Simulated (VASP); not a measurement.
OSZICAR of a VASP run on Pb:

**OSZICAR**
```
       N       E                     dE             d eps       ncg     rms          rms(c)
DAV:   1    -0.205983216563E+02   -0.20598E+02   -0.96403E-05  2350   0.213E-01    0.921E-03
DAV:   2    -0.205983192669E+02    0.23894E-05   -0.35352E-05  2442   0.134E-01    0.541E-03
DAV:   3    -0.205983172857E+02    0.19812E-05   -0.47320E-06  1916   0.227E-02    0.224E-03
DAV:   4    -0.205983167599E+02    0.52588E-06   -0.15381E-06  1176   0.150E-02
   1 F= -.20598317E+02 E0= -.20599342E+02  d E =0.307489E-02
```

**Question.** Which electronic solver shows in the log?

**Answer.** It is blocked Davidson (ALGO = Normal, or the opening steps of other solvers). The INCAR had ALGO = Normal.

**Question.** Can the final energy be trusted as converged?

**Answer.** The calculation finished and met its thresholds. It stopped with EDIFF = 1E-6, NELM = 100 (PBE GGA, plane waves, VASP's PBE PAW potentials (set 64)).

The cell is a thin slab with vacuum, built from Pb (fcc): (110) face.
